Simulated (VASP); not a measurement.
Calculation: PBE GGA with D3 dispersion (Becke-Johnson damping), VASP's PBE PAW potentials (set 64) (plane waves; VASP).

A VASP calculation is set up with these files.

INCAR:
```
ALGO=Normal
EDIFF=1E-5
EDIFFG=-0.03
ENCUT=400
GGA=PE
IBRION=2
ISIF=4
ISMEAR=0
IVDW=12
LASPH=.TRUE.
LCHARG=.FALSE.
LMAXMIX=6
LREAL=.FALSE.
LWAVE=.TRUE.
NELM=100
NELMIN=4
NSW=60
PREC=Normal
SIGMA=0.05
SYMPREC=1E-4
SYSTEM=PtSe2, 5 layers
```

POSCAR:
```
PtSe2, 5 layers
1.0
  3.7300000000   0.0000000000   0.0000000000
 -1.8650000000   3.2302750000   0.0000000000
  0.0000000000   0.0000000000  38.9108000000
Se Pt
10 5
Direct
  0.6666670000   0.3333330000   0.2055980000
  0.3333330000   0.6666670000   0.2721820000
  0.6666670000   0.3333330000   0.3361530000
  0.3333330000   0.6666670000   0.4027370000
  0.6666670000   0.3333330000   0.4667080000
  0.3333330000   0.6666670000   0.5332920000
  0.6666670000   0.3333330000   0.5972630000
  0.3333330000   0.6666670000   0.6638470000
  0.6666670000   0.3333330000   0.7278180000
  0.3333330000   0.6666670000   0.7944020000
  0.0000000000   0.0000000000   0.2388900000
  0.0000000000   0.0000000000   0.3694450000
  0.0000000000   0.0000000000   0.5000000000
  0.0000000000   0.0000000000   0.6305550000
  0.0000000000   0.0000000000   0.7611100000
```

### KPOINTS
```
Automatic mesh
0
Gamma
12 12 1
0 0 0
```

POTCAR, in this order: Se Pt (PBE.64 set). Program: vasp_std.

What VASP printed:

### OSZICAR
```
...
  22 F= -.77767077E+02 E0= -.77764130E+02  d E =-.651636E-03
       N       E                     dE             d eps       ncg     rms          rms(c)
DAV:   1    -0.710727846219E+02    0.14145E-01   -0.42206E+00  2508   0.617E+00    0.511E-01
DAV:   2    -0.710804499515E+02   -0.76653E-02   -0.95482E-02  2716   0.113E+00    0.299E-01
DAV:   3    -0.710800695863E+02    0.38037E-03   -0.27185E-03  2788   0.289E-01    0.193E-01
DAV:   4    -0.710803527371E+02   -0.28315E-03   -0.33200E-03  3240   0.454E-01    0.143E-01
DAV:   5    -0.710798300155E+02    0.52272E-03   -0.31102E-03  3324   0.463E-01    0.608E-02
DAV:   6    -0.710797948600E+02    0.35155E-04   -0.73865E-04  2838   0.164E-01    0.311E-02
DAV:   7    -0.710798034838E+02   -0.86237E-05   -0.13867E-04  2616   0.403E-02    0.242E-02
DAV:   8    -0.710797970956E+02    0.63881E-05   -0.21088E-05  1568   0.176E-02
  23 F= -.77767903E+02 E0= -.77764890E+02  d E =-.147799E-02
       N       E                     dE             d eps       ncg     rms          rms(c)
DAV:   1    -0.710793730106E+02    0.43047E-03   -0.18471E-01  2508   0.127E+00    0.946E-02
DAV:   2    -0.710796708573E+02   -0.29785E-03   -0.36420E-03  2698   0.227E-01    0.581E-02
DAV:   3    -0.710796529914E+02    0.17866E-04   -0.10113E-04  2830   0.556E-02    0.375E-02
DAV:   4    -0.710796680623E+02   -0.15071E-04   -0.14188E-04  2856   0.929E-02    0.284E-02
DAV:   5    -0.710796490791E+02    0.18983E-04   -0.13493E-04  2542   0.988E-02    0.112E-02
DAV:   6    -0.710796500186E+02   -0.93948E-06   -0.28816E-05  1546   0.328E-02
  24 F= -.77768391E+02 E0= -.77765363E+02  d E =-.487971E-03
       N       E                     dE             d eps       ncg     rms          rms(c)
DAV:   1    -0.710757762488E+02    0.38728E-02   -0.16598E+00  2508   0.382E+00    0.277E-01
DAV:   2    -0.710784867558E+02   -0.27105E-02   -0.32202E-02  2726   0.681E-01    0.172E-01
DAV:   3    -0.710783417231E+02    0.14503E-03   -0.11862E-03  2896   0.222E-01    0.114E-01
DAV:   4    -0.710784475557E+02   -0.10583E-03   -0.14136E-03  3248   0.314E-01    0.926E-02
DAV:   5    -0.710782190017E+02    0.22855E-03   -0.12491E-03  3214   0.289E-01    0.326E-02
DAV:   6    -0.710782123297E+02    0.66720E-05   -0.29690E-04  2776   0.947E-02    0.192E-02
DAV:   7    -0.710782148941E+02   -0.25644E-05   -0.45810E-05  2272   0.232E-02
  25 F= -.77768872E+02 E0= -.77765790E+02  d E =-.969059E-03
       N       E                     dE             d eps       ncg     rms          rms(c)
DAV:   1    -0.710780342992E+02    0.17803E-03   -0.28432E-02  2508   0.507E-01    0.419E-02
DAV:   2    -0.710780982103E+02   -0.63911E-04   -0.66560E-04  2754   0.956E-02    0.272E-02
DAV:   3    -0.710780981015E+02    0.10882E-06   -0.35532E-05  1694   0.426E-02    0.180E-02
DAV:   4    -0.710781024987E+02   -0.43972E-05   -0.28459E-05  1606   0.491E-02
  26 F= -.77769053E+02 E0= -.77765965E+02  d E =-.180448E-03
       N       E                     dE             d eps       ncg     rms          rms(c)
DAV:   1    -0.710772094201E+02    0.88868E-03   -0.25737E-01  2508   0.153E+00    0.121E-01
DAV:   2    -0.710777305708E+02   -0.52115E-03   -0.56580E-03  2762   0.280E-01    0.756E-02
DAV:   3    -0.710777162487E+02    0.14322E-04   -0.29050E-04  2936   0.120E-01    0.498E-02
DAV:   4    -0.710777299267E+02   -0.13678E-04   -0.23425E-04  2836   0.134E-01    0.417E-02
DAV:   5    -0.710776976275E+02    0.32299E-04   -0.16652E-04  2872   0.105E-01    0.142E-02
DAV:   6    -0.710777010753E+02   -0.34477E-05   -0.50131E-05  2446   0.334E-02
  27 F= -.77769532E+02 E0= -.77766421E+02  d E =-.659804E-03
       N       E                     dE             d eps       ncg     rms          rms(c)
DAV:   1    -0.710747151800E+02    0.29824E-02   -0.10287E+00  2508   0.305E+00    0.245E-01
DAV:   2    -0.710768483598E+02   -0.21332E-02   -0.23085E-02  2750   0.554E-01    0.146E-01
DAV:   3    -0.710767879046E+02    0.60455E-04   -0.83005E-04  2808   0.195E-01    0.946E-02
DAV:   4    -0.710768583674E+02   -0.70463E-04   -0.88376E-04  3286   0.254E-01    0.789E-02
DAV:   5    -0.710767174627E+02    0.14090E-03   -0.66995E-04  3128   0.211E-01    0.269E-02
DAV:   6    -0.710767232320E+02   -0.57693E-05   -0.17643E-04  2694   0.643E-02    0.155E-02
DAV:   7    -0.710767234985E+02   -0.26656E-06   -0.20623E-05  1548   0.162E-02
  28 F= -.77770326E+02 E0= -.77767169E+02  d E =-.145401E-02
       N       E                     dE             d eps       ncg     rms          rms(c)
DAV:   1    -0.710660923608E+02    0.10631E-01   -0.41139E+00  2508   0.611E+00    0.487E-01
DAV:   2    -0.710746297353E+02   -0.85374E-02   -0.92262E-02  2750   0.111E+00    0.293E-01
DAV:   3    -0.710743761361E+02    0.25360E-03   -0.33936E-03  2808   0.392E-01    0.190E-01
DAV:   4    -0.710746448809E+02   -0.26874E-03   -0.36061E-03  3312   0.513E-01    0.159E-01
DAV:   5    -0.710740600379E+02    0.58484E-03   -0.27304E-03  3232   0.414E-01    0.538E-02
DAV:   6    -0.710740785415E+02   -0.18504E-04   -0.71565E-04  2696   0.129E-01    0.309E-02
DAV:   7    -0.710740790656E+02   -0.52407E-06   -0.88525E-05  2642   0.322E-02
  29 F= -.77771274E+02 E0= -.77768026E+02  d E =-.240179E-02
       N       E                     dE             d eps       ncg     rms          rms(c)
DAV:   1    -0.710741584089E+02   -0.79867E-04   -0.87161E-02  2508   0.946E-01    0.129E-01
DAV:   2    -0.710742559297E+02   -0.97521E-04   -0.32378E-03  2764   0.198E-01    0.579E-02
DAV:   3    -0.710742317563E+02    0.24173E-04   -0.13579E-04  2904   0.577E-02    0.339E-02
DAV:   4    -0.710742388826E+02   -0.71262E-05   -0.10830E-04  2638   0.816E-02    0.250E-02
DAV:   5    -0.710742287809E+02    0.10102E-04   -0.12534E-04  2422   0.940E-02    0.130E-02
DAV:   6    -0.710742248472E+02    0.39337E-05   -0.33710E-05  1632   0.426E-02
  30 F= -.77772194E+02 E0= -.77768959E+02  d E =-.919992E-03
       N       E                     dE             d eps       ncg     rms          rms(c)
DAV:   1    -0.710737361033E+02    0.49268E-03   -0.71922E-02  2508   0.859E-01    0.117E-01
DAV:   2    -0.710738184659E+02   -0.82363E-04   -0.26267E-03  2758   0.179E-01    0.501E-02
DAV:   3    -0.710737952448E+02    0.23221E-04   -0.10157E-04  2936   0.439E-02    0.303E-02
DAV:   4    -0.710737880857E+02    0.71591E-05   -0.42056E-05  2136   0.418E-02
  31 F= -.77772461E+02 E0= -.77769235E+02  d E =-.118666E-02
       N       E                     dE             d eps       ncg     rms          rms(c)
DAV:   1    -0.710737734194E+02    0.21825E-04   -0.61917E-02  2508   0.812E-01    0.130E-01
DAV:   2    -0.710736523380E+02    0.12108E-03   -0.21152E-03  2636   0.221E-01    0.676E-02
DAV:   3    -0.710736329905E+02    0.19347E-04   -0.73592E-04  3150   0.217E-01    0.499E-02
DAV:   4    -0.710735687063E+02    0.64284E-04   -0.46279E-04  3032   0.180E-01    0.316E-02
DAV:   5    -0.710735441671E+02    0.24539E-04   -0.17323E-04  2860   0.863E-02    0.135E-02
DAV:   6    -0.710735463526E+02   -0.21856E-05   -0.43199E-05  2360   0.252E-02
  32 F= -.77772772E+02 E0= -.77769566E+02  d E =-.311761E-03
       N       E                     dE             d eps       ncg     rms          rms(c)
DAV:   1    -0.710733724762E+02    0.17169E-03   -0.73566E-02  2508   0.882E-01    0.141E-01
DAV:   2    -0.710732045386E+02    0.16794E-03   -0.22873E-03  2536   0.191E-01    0.653E-02
DAV:   3    -0.710731434540E+02    0.61085E-04   -0.17276E-04  2984   0.615E-02    0.373E-02
DAV:   4    -0.710731346131E+02    0.88409E-05   -0.13238E-04  2832   0.810E-02    0.250E-02
DAV:   5    -0.710731242751E+02    0.10338E-04   -0.14431E-04  2622   0.101E-01    0.146E-02
DAV:   6    -0.710731176750E+02    0.66001E-05   -0.38616E-05  1798   0.467E-02
  33 F= -.77772945E+02 E0= -.77769761E+02  d E =-.484525E-03
```

OUTCAR:
```
------------------------ aborting loop because EDIFF is reached ----------------------------------------
 Edisp (eV)   -6.69983
  FORCE on cell =-STRESS in cart. coord.  units (eV):
  Direction    XX          YY          ZZ          XY          YZ          ZX
  --------------------------------------------------------------------------------------
  Total      -0.21521    -0.21521    -0.21483    -0.00000     0.00000     0.00000
  in kB      -0.73544    -0.73544    -0.73416    -0.00000     0.00000     0.00000
  external pressure =       -0.74 kB  Pullay stress =        0.00 kB
  volume of cell :      468.83
      direct lattice vectors                 reciprocal lattice vectors
     3.757000631 -0.000000000 -0.000000000     0.266169772  0.153673210  0.000000000
    -1.878500315  3.253657560 -0.000000000     0.000000000  0.307346419  0.000000000
    -0.000000000 -0.000000000 38.353533143     0.000000000  0.000000000  0.026073217
 POSITION                                       TOTAL-FORCE (eV/Angst)
 -----------------------------------------------------------------------------------
      1.87850      1.08455      8.13364        -0.000000     -0.000000      0.003662
     -0.00000      2.16911     10.71893         0.000000     -0.000000      0.000369
      1.87850      1.08455     13.01552        -0.000000     -0.000000      0.001603
     -0.00000      2.16911     15.59267        -0.000000     -0.000000      0.003387
      1.87850      1.08455     17.88608        -0.000000     -0.000000      0.001884
     -0.00000      2.16911     20.46745         0.000000      0.000000     -0.001884
      1.87850      1.08455     22.76086         0.000000      0.000000     -0.003387
     -0.00000      2.16911     25.33801         0.000000      0.000000     -0.001603
      1.87850      1.08455     27.63460        -0.000000      0.000000     -0.000369
     -0.00000      2.16911     30.21990         0.000000      0.000000     -0.003662
     -0.00000     -0.00000      9.44313         0.000000      0.000000     -0.011164
     -0.00000     -0.00000     14.30231        -0.000000     -0.000000      0.026052
     -0.00000     -0.00000     19.17677        -0.000000      0.000000      0.000000
      1.87850      3.25366     24.05122         0.000000      0.000000     -0.026052
      1.87850      3.25366     28.91041        -0.000000     -0.000000      0.011164
 -----------------------------------------------------------------------------------
    total drift:                                0.000000      0.000000      0.000000
  FREE ENERGIE OF THE ION-ELECTRON SYSTEM (eV)
  ---------------------------------------------------
  free  energy   TOTEN  =       -77.7729450643 eV

  energy  without entropy=      -77.7665759754  energy(sigma->0) =      -77.76976052

 reached required accuracy - stopping structural energy minimisation
```
(Selected blocks of OUTCAR.)

File CONTCAR:
```
PtSe2, 5 layers
   1.00000000000000
     3.7570006307431454   -0.0000000000000007   -0.0000000000000002
    -1.8785003153715725    3.2536575601937736   -0.0000000000000000
    -0.0000000000000077   -0.0000000000000113   38.3535331434817479
  Se              Pt
    10     5
Direct
     0.6666669999999968    0.3333330000000032    0.2120700346974269
     0.3333330000000032    0.6666669999999968    0.2794770185866552
     0.6666669999999968    0.3333330000000032    0.3393565143678463
     0.3333330000000032    0.6666669999999968    0.4065510815564015
     0.6666669999999968    0.3333330000000032    0.4663476260504892
     0.3333330000000032    0.6666669999999968    0.5336523739495105
     0.6666669999999968    0.3333330000000032    0.5934489184435985
     0.3333330000000032    0.6666669999999968    0.6606434856321537
     0.6666669999999968    0.3333330000000032    0.7205229814133447
     0.3333330000000032    0.6666669999999968    0.7879299653025733
     0.0000000000000000    0.0000000000000000    0.2462126501836606
     0.0000000000000000    0.0000000000000000    0.3729072337223387
     0.0000000000000000    0.0000000000000000    0.5000000000000000
     1.0000000000000000    1.0000000000000000    0.6270927662776613
     1.0000000000000000    1.0000000000000000    0.7537873498163393
```

### OUTCAR
```
 val. band max:        2.5195155129   @ k =   0.1667   0.0000   0.0000

 cond. band min:       2.5656528814   @ k =   0.3333   0.3333   0.0000


 Fermi energy:         2.5531010242

 k-point     1 :       0.0000    0.0000    0.0000
  band No.  band energies     occupation
      1     -13.1241      2.00000
      2     -12.9850      2.00000
      3     -12.7615      2.00000
      4     -12.4969      2.00000
      5     -12.3013      2.00000
      6     -11.4890      2.00000
      7     -11.1044      2.00000
      8     -10.7228      2.00000
      9     -10.4090      2.00000
     10     -10.2104      2.00000
     11      -4.5294      2.00000
     12      -4.1648      2.00000
     13      -3.7331      2.00000
     14      -3.7331      2.00000
     15      -3.7101      2.00000
     16      -3.7101      2.00000
     17      -3.6668      2.00000
     18      -3.6668      2.00000
     19      -3.6546      2.00000
     20      -3.5950      2.00000
     21      -3.5950      2.00000
     22      -3.5944      2.00000
     23      -3.5944      2.00000
     24      -3.1216      2.00000
     25      -2.7206      2.00000
     26      -1.3819      2.00000
     27      -1.3819      2.00000
     28      -1.3712      2.00000
     29      -1.3712      2.00000
     30      -1.3463      2.00000
     31      -1.3463      2.00000
     32      -1.2975      2.00000
     33      -1.2975      2.00000
     34      -1.2972      2.00000
     35      -1.2972      2.00000
     36      -0.3122      2.00000
     37      -0.1161      2.00000
     38      -0.0434      2.00000
     39      -0.0335      2.00000
     40       0.4247      2.00000
     41       0.4310      2.00000
     42       0.8750      2.00000
     43       0.8750      2.00000
     44       1.0295      2.00000
     45       1.0295      2.00000
     46       1.0531      2.00000
     47       1.2369      2.00000
     48       1.2369      2.00000
     49       1.4239      2.00000
     50       1.4239      2.00000
     51       1.4984      2.00000
...
```

Unless said otherwise, spin-orbit coupling is left out, though it shifts the bands of the heavy elements here.

The cell is a sheet with vacuum, built from PtSe2 (1T layered). ISIF=4 holds the cell's volume fixed, so the cell gets shorter along c as the sheet widens in its plane. Here the layers also draw closer together, so the vacuum doesn't thin.

The sheet comes out as a metal: band 55 crosses the Fermi level. The printed "val. band max" and "cond. band min" are only the mesh's nearest levels below and above the Fermi energy, not the edges of a gap.
